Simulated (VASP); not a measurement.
Here is the system:

```
CdAs2Ge
1.0
   -3.52895     3.52895     2.70228
    3.52895    -3.52895     2.70228
    3.52895     3.52895    -2.70228
Cd Ge As
2 2 4
Direct
  0.00000   0.00000   0.00000
  0.75000   0.25000   0.50000
  0.50000   0.50000   0.00000
  0.25000   0.75000   0.50000
  0.87500   0.88457   0.50957
  0.11543   0.62500   0.99043
  0.37500   0.36543   0.49043
  0.63457   0.12500   0.00957
```

Method: PBE GGA, VASP's PBE PAW potentials (set 64) (plane waves; VASP). Settings: 500 eV cut-off, 7×7×7 Γ-centred mesh, first-order Methfessel-Paxton smearing of 0.10 eV, potentials Cd Ge_d As.

Energy and stress use the plane-wave basis of the starting cell.

Q: The ions, cell shape and volume at an external pressure of 30.0 GPa are relaxed. What does this cell relax into?

A: 
```
CdAs2Ge
1.0
   -3.48920     3.48920     2.68420
    3.48920    -3.48920     2.68420
    3.48920     3.48920    -2.68420
Cd Ge As
2 2 4
Direct
  0.00000   0.00000   0.00000
  0.75000   0.25000   0.50000
  0.50000   0.50000   0.00000
  0.25000   0.75000   0.50000
  0.87500   0.86488   0.48988
  0.13512   0.62500   0.01012
  0.37500   0.38512   0.51012
  0.61488   0.12500   0.98988
```
Space group I-42d (122), at a tolerance of 0.03 Å.

Q: How do energy and volume change from the first to the last step?

A: The energy (σ→0) changes by +35.5 meV/atom and the volume by -2.9 %, in 14 ionic steps.

```
step  E(σ→0) (eV)  max force (eV/Å)  pressure (GPa)  volume (Å³)
----  -----------  ----------------  --------------  -----------
1        -25.5253             1.360           25.79       134.61
2        -24.1659             0.838           37.53       126.17
3        -24.5074             0.965           34.80       127.90
4        -25.0773             0.179           31.17       129.92
5        -25.1848             0.004           30.37       130.45
6        -25.2787             0.020           29.64       130.93
7        -25.3157             0.030           29.36       131.13
8        -25.2341             0.039           30.01       130.68
9        -25.2299             0.040           30.02       130.65
10       -25.2213             0.041           30.12       130.61
11       -25.2277             0.040           30.02       130.64
12       -25.2259             0.040           30.05       130.63
13       -25.2319             0.029           30.01       130.66
14       -25.2415             0.009           29.93       130.72
```

The compound is CdGeAs2. The cell derives from chalcopyrite and keeps its space group, but it has already collapsed into another, metallic structure before this run: c/a of the conventional cell is about 0.77, whereas in chalcopyrite it is near 2. It is a hypothetical structure, not shown to be the stable phase at this pressure. This run relaxes it under an external pressure of 30 GPa. Symmetry was kept, so distortions that lower it aren't found.
